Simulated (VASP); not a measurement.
# MgCdS2 (Pmmm) in VASP: a series of runs

Runs on MgCdS2. Level: r2SCAN. Tasks: single point.

Everything below comes from runs of VASP 6.6.1. Logs are shortened: lines on timing, memory, paths and dates and some standing lists are left out, and cuts for length are marked.

**1. The cell of the first run**

The structure is orthorhombic, space group Pmmm (No. 47). The conventional cell has a = 3.625 Å, b = 3.783 Å, c = 5.352 Å, α = 90.00°, β = 90.00°, γ = 90.00°. Mg (site symmetry mmm) has 6 S at 2.62 to 2.68 Å and 4 Mg at 3.63 to 3.78 Å and 8 Cd at 3.75 Å within 3.8 Å. Within 3.8 Å of S (site symmetry mmm) lie 4 Cd at 2.62 Å and 2 Mg at 2.68 Å and 12 S at 3.63 to 3.78 Å. S (site symmetry mmm) has 4 Mg at 2.62 Å and 2 Cd at 2.68 Å and 12 S at 3.63 to 3.78 Å within 3.8 Å. Within 3.8 Å of Cd (site symmetry mmm) lie 6 S at 2.62 to 2.68 Å and 4 Cd at 3.63 to 3.78 Å and 8 Mg at 3.75 Å.

**2. Single point, r2SCAN (uniaxial x strain -4.2%)**

The input, POSCAR:

```
MgCdS2
1.0
    3.6252625722      0.0000000000      0.0000000000
    0.0000000000      3.7830142671      0.0000000000
    0.0000000000      0.0000000000      5.3524469486
Mg S Cd
1 2 1
Direct
    0.0000000000      0.0000000000      0.0000000000
    0.0000000000      0.0000000000      0.5000000000
    0.5000000000      0.5000000000      0.0000000000
    0.5000000000      0.5000000000      0.5000000000
```

The input, INCAR.step1:

```
  PREC = Accurate
  ENCUT = 660
  ISMEAR = -1
  SIGMA = 0.02
  LREAL = F
  LASPH = T
  NELM = 120
  NBANDS = 29
  GGA = PE
  ALGO = Normal
  EDIFF = 1E-5
  LWAVE = T
  LCHARG = F
  GGA_COMPAT = F
```

The input, INCAR.step2:

```
  PREC = Accurate
  ENCUT = 660
  EDIFF = 1E-6
  ISMEAR = -1
  SIGMA = 0.02
  LREAL = F
  LASPH = T
  NELM = 120
  ALGO = Normal
  ISIF = 2
  LWAVE = F
  LCHARG = F
  METAGGA = R2SCAN
  LMIXTAU = T
  NBANDS = 29
  ISTART = 1
  GGA_COMPAT = F
```

The input, KPOINTS:

```
regular mesh
0
Gamma
  8 8 6
```

Potentials or basis: VASP PAW PBE potentials, release 64 (Mg_sv, S, Cd_sv_GW).

Launch:

```console
> cat potpaw_PBE.64/Mg_sv/POTCAR potpaw_PBE.64/S/POTCAR potpaw_PBE.64/Cd_sv_GW/POTCAR > POTCAR
> cp INCAR.step1 INCAR
> mpirun -np 1 vasp_std > vasp.out
> cp INCAR.step2 INCAR
> mpirun -np 1 vasp_std > vasp.out
```

OUTCAR:

```text
PREC = Accurate
   ENCUT = 660
   EDIFF = 1E-6
   ISMEAR = -1
   LREAL = F
   LASPH = T
   NELM = 120
   ISIF = 2
   METAGGA = R2SCAN
   ISTART = 1

 ion  position               nearest neighbor table
   1  0.000  0.000  0.000-
   2  0.000  0.000  0.500-   4 2.62   4 2.62   4 2.62   4 2.62
   3  0.500  0.500  0.000-   4 2.68   4 2.68
   4  0.500  0.500  0.500-   2 2.62   2 2.62   2 2.62   2 2.62   3 2.68   3 2.68

  LATTYP: Found a simple orthorhombic cell.
 ALAT       =     3.6252625722
 B/A-ratio  =     1.0435145570
 C/A-ratio  =     1.4764301460

  Lattice vectors:

 A1 = (   3.6252625722,   0.0000000000,   0.0000000000)
 A2 = (   0.0000000000,   3.7830142671,   0.0000000000)
 A3 = (   0.0000000000,   0.0000000000,   5.3524469486)

Analysis of symmetry for initial positions (statically):
=====================================================================
 Subroutine PRICEL returns:
 Original cell was already a primitive cell.

 Routine SETGRP: Setting up the symmetry group for a
 simple orthorhombic supercell.

 Subroutine GETGRP returns: Found  8 space group operations
 (whereof  8 operations were pure point group operations)
 out of a pool of  8 trial point group operations.

The static configuration has the point symmetry D_2h.

Analysis of symmetry for dynamics (positions and initial velocities):
=====================================================================
 Subroutine PRICEL returns:
 Original cell was already a primitive cell.

 Routine SETGRP: Setting up the symmetry group for a
 simple orthorhombic supercell.

 Subroutine GETGRP returns: Found  8 space group operations
 (whereof  8 operations were pure point group operations)
 out of a pool of  8 trial point group operations.

The dynamic configuration has the point symmetry D_2h.

 Subroutine INISYM returns: Found  8 space group operations
 (whereof  8 operations are pure point group operations),
 and found     1 'primitive' translations

----------------------------------------------------------------------------------------

                                     Primitive cell

  volume of cell :      73.4057

  direct lattice vectors                    reciprocal lattice vectors
     3.625262572  0.000000000  0.000000000     0.275842089  0.000000000  0.000000000
     0.000000000  3.783014267  0.000000000     0.000000000  0.264339474  0.000000000
     0.000000000  0.000000000  5.352446949     0.000000000  0.000000000  0.186830437

  length of vectors
     3.625262572  3.783014267  5.352446949     0.275842089  0.264339474  0.186830437

  position of ions in fractional coordinates (direct lattice)
     0.000000000  0.000000000  0.000000000
     0.000000000  0.000000000  0.500000000
     0.500000000  0.500000000  0.000000000
     0.500000000  0.500000000  0.500000000

  ion indices of the primitive-cell ions
   primitive index   ion index
                 1           1
                 2           2
                 3           3
                 4           4

----------------------------------------------------------------------------------------

 KPOINTS: regular mesh

Automatic generation of k-mesh.
 Grid dimensions read from file:
 generate k-points for:    8    8    6

 Generating k-lattice:

  Cartesian coordinates                     Fractional coordinates (reciprocal lattice)
     0.034480261  0.000000000  0.000000000     0.125000000  0.000000000  0.000000000
     0.000000000  0.033042434  0.000000000     0.000000000  0.125000000  0.000000000
     0.000000000  0.000000000  0.031138406     0.000000000  0.000000000  0.166666667

  Length of vectors
     0.034480261  0.033042434  0.031138406

  Shift w.r.t. Gamma in fractional coordinates (k-lattice)
     0.000000000  0.000000000  0.000000000

 Subroutine IBZKPT returns following result:
 ===========================================

 Found    100 irreducible k-points:

 Following reciprocal coordinates:
            Coordinates               Weight
  0.000000  0.000000  0.000000      1.000000
  0.125000  0.000000  0.000000      2.000000
  0.250000  0.000000  0.000000      2.000000
  0.375000  0.000000  0.000000      2.000000
  0.500000  0.000000  0.000000      1.000000
  0.000000  0.125000  0.000000      2.000000
[... 16 lines left out ...]
  0.250000  0.500000  0.000000      2.000000
  0.375000  0.500000  0.000000      2.000000
 [... further k-points ...]
   k-points           NKPTS =    100   k-points in BZ     NKDIM =    100   number of bands    NBANDS=     29
   number of dos      NEDOS =    301   number of ions     NIONS =      4
   total plane-waves  NPLWV =  46080
   dimension x,y,z NGX =    30 NGY =   32 NGZ =   48
   dimension x,y,z NGXF=    60 NGYF=   64 NGZF=   96
   ions per type =               1   2   1
   NGX,Y,Z   is equivalent  to a cutoff of  13.76, 14.06, 14.91 a.u.
   NGXF,Y,Z  is equivalent  to a cutoff of  27.51, 28.13, 29.82 a.u.
 SYSTEM =  unknown system
   PREC   = accura    normal or accurate (medium, high low for compatibility)
   ISTART =      1    job   : 0-new  1-cont  2-samecut
   ICHARG =      0    charge: 1-file 2-atom 10-const
   ISPIN  =      1    spin polarized calculation?
   LNONCOLLINEAR =      F non collinear calculations
   LSORBIT =      F    spin-orbit coupling
   LASPH  =      T    aspherical Exc in radial PAW
   ENCUT  =  660.0 eV  48.51 Ry    6.96 a.u.   7.59  7.92 11.21*2*pi/ulx,y,z
   NELM   =    120;   NELMIN=  2; NELMDL=  0     # of ELM steps
   EDIFF  = 0.1E-05   stopping-criterion for ELM
   LREAL  =      F    real-space projection
   EDIFFG = 0.1E-04   stopping-criterion for IOM
   NSW    =      0    number of steps for IOM
   IBRION =     -1    ionic relax: 0-MD 1-quasi-New 2-CG
   NFREE  =      0    steps in history (QN), initial steepest desc. (CG)
   ISIF   =      2    stress and relaxation
   ISYM   =      2    0-nonsym 1-usesym 2-fastsym
   POTIM  = 0.5000    time-step for ionic-motion
   TEBEG  =    0.0;   TEEND  =   0.0 temperature during run
   PSTRESS=    0.0 pullay stress
   NELECT =      42.0000    total number of electrons
   NUPDOWN=      -1.0000    fix difference up-down
   EMIN   =  10.00;   EMAX   =-10.00  energy-range for DOS
   EFERMI =   0.00;   METHOD = LEGACY
   ISMEAR =    -1;   SIGMA  =   0.02  broadening in eV -4-tet -1-fermi 0-gaus
   EFERMI_NEDOS =   21; number of points for ismear=-14 and -15
   IALGO  =     38    algorithm
   IMIX   =      4    mixing-type and parameters
     AMIX     =   0.40;   BMIX     =  1.00
     AMIX_MAG =   1.60;   BMIX_MAG =  1.00
  volume/ion in A,a.u.               =      18.35       123.84
  Fermi-wavevector in a.u.,A,eV,Ry     =   1.359089  2.568306 25.131643  1.847124
  Thomas-Fermi vector in A             =   2.485867
   LORBIT       =      0    0 simple, 1 ext, 2 COOP (PROOUT), +10 PAW based schemes
   METAGGA = R2SCAN    functional components
   LHFCALC =     F    Hartree Fock is set to
   AEXX    =    0.0000 exact exchange contribution
   IVDW    =     0    specifies the selected vdW correction
   LEPSILON=     F    determine dielectric tensor
   LRPA    =     F    only Hartree local field effects (RPA)
 non-spin polarized calculation
  energy-cutoff  :      660.00
  volume of cell :       73.41
 maximum number of plane-waves:      2888
   NGX = 15   NGY = 15   NGZ = 23

 number of electron      42.0000013 magnetization

 Free energy of the ion-electron system (eV)
  ---------------------------------------------------
  ext. energy  EPLUGINS =         0.00000000
  ---------------------------------------------------
  free energy    TOTEN  =       -44.98493421 eV

  energy without entropy =      -44.98493421  energy(sigma->0) =      -44.98493421

 E-fermi :   5.2341     XC(G=0): -10.9242

 val. band max:        4.9214329543   @ k =   0.0000   0.5000   0.5000
 cond. band min:       5.5240245429   @ k =   0.5000   0.5000   0.0000
 fundamental gap:      0.6025915886
 Fermi energy:         5.2340886982

 k-point     1 :       0.0000    0.0000    0.0000
  band No.  band energies     occupation
      1     -99.7775      2.00000
      2     -73.6094      2.00000
      3     -59.9520      2.00000
      4     -59.9490      2.00000
      5     -59.9393      2.00000
      6     -38.7309      2.00000
[... 21 lines left out ...]
     28      15.9221      0.00000
     29      16.1003      0.00000

 k-point     2 :       0.1250    0.0000    0.0000
  band No.  band energies     occupation
      1     -99.7775      2.00000
      2     -73.6094      2.00000
      3     -59.9524      2.00000
      4     -59.9489      2.00000
      5     -59.9393      2.00000
      6     -38.7308      2.00000
[... 21 lines left out ...]
     28      14.7166      0.00000
     29      15.7584      0.00000

 k-point     3 :       0.2500    0.0000    0.0000
  band No.  band energies     occupation
      1     -99.7775      2.00000
      2     -73.6093      2.00000
      3     -59.9532      2.00000
      4     -59.9489      2.00000
      5     -59.9392      2.00000
      6     -38.7307      2.00000
[... 21 lines left out ...]
     28      13.7743      0.00000
     29      14.5159      0.00000

 k-point     4 :       0.3750    0.0000    0.0000
  band No.  band energies     occupation
      1     -99.7775      2.00000
      2     -73.6093      2.00000
      3     -59.9541      2.00000
      4     -59.9488      2.00000
      5     -59.9391      2.00000
      6     -38.7306      2.00000
[... 597 lines left out ...]
     28      14.0767      0.00000
     29      14.1961      0.00000

 k-point    23 :       0.2500    0.5000    0.0000
  band No.  band energies     occupation
      1     -99.7775      2.00000
      2     -73.6093      2.00000
      3     -59.9531      2.00000
      4     -59.9488      2.00000
      5     -59.9405      2.00000
      6     -38.7306      2.00000
[... 21 lines left out ...]
     28      15.2373      0.00000
     29      15.6103      0.00000

 k-point    24 :       0.3750    0.5000    0.0000
  band No.  band energies     occupation
      1     -99.7775      2.00000
      2     -73.6092      2.00000
      3     -59.9540      2.00000
      4     -59.9487      2.00000
      5     -59.9404      2.00000
      6     -38.7305      2.00000
[... 21 lines left out ...]
     28      16.5757      0.00000
     29      16.8152      0.00000

 [... further k-points ...]

------------------------ aborting loop because EDIFF is reached ----------------------------------------

  FORCE on cell =-STRESS in cart. coord.  units (eV):
  Direction    XX          YY          ZZ          XY          YZ          ZX
  --------------------------------------------------------------------------------------
  -------------------------------------------------------------------------------------
  Total        3.0105021      1.0934692      0.9092833      0.0000000      0.0000000      0.0000000
  in kB       65.7082191     23.8664232     19.8463197      0.0000000      0.0000000      0.0000000
  external PRESSURE =      36.4736540 kB  Pullay stress =       0.0000000 kB

 VOLUME and BASIS-vectors are now :
 -----------------------------------------------------------------------------
  energy-cutoff  :      660.00
  volume of cell :       73.41
      direct lattice vectors                 reciprocal lattice vectors
     3.625262572  0.000000000  0.000000000     0.275842089  0.000000000  0.000000000
     0.000000000  3.783014267  0.000000000     0.000000000  0.264339474  0.000000000
     0.000000000  0.000000000  5.352446949     0.000000000  0.000000000  0.186830437

 POSITION                                       TOTAL-FORCE (eV/Angst)
 -----------------------------------------------------------------------------------
      0.00000      0.00000      0.00000         0.000000      0.000000      0.000000
      0.00000      0.00000      2.67622         0.000000      0.000000      0.000000
      1.81263      1.89151      0.00000         0.000000      0.000000      0.000000
      1.81263      1.89151      2.67622         0.000000      0.000000      0.000000
 -----------------------------------------------------------------------------------
    total drift:                                0.000000      0.000000      0.000000

  FREE ENERGIE OF THE ION-ELECTRON SYSTEM (eV)
  ---------------------------------------------------
  free  energy   TOTEN  =       -44.9849342073 eV

  energy  without entropy=      -44.9849342055  energy(sigma->0) =      -44.98493421
```

Wall time 7 min (1 thread of Intel Xeon 6975P-C (Granite Rapids), shared host); peak memory 0.47 GiB.

What came out:

* Free energy: -44.9849 eV
* Pressure: 3.6 GPa
* Band gap on the k mesh: 0.60 eV (least direct gap 2.04 eV)

Stress tensor (GPa, compression positive):
```
6.57 0.00 0.00
0.00 2.39 0.00
0.00 0.00 1.98
```

Caveat: the cell differs from its parent crystal (uniaxial x strain -4.2%); the cell stands under pressure; semilocal functionals underestimate gaps, and a narrow one can read as zero; the PAW data sets were made with another functional, which shifts forces and pressure a little.

[end of part 1 of 2]
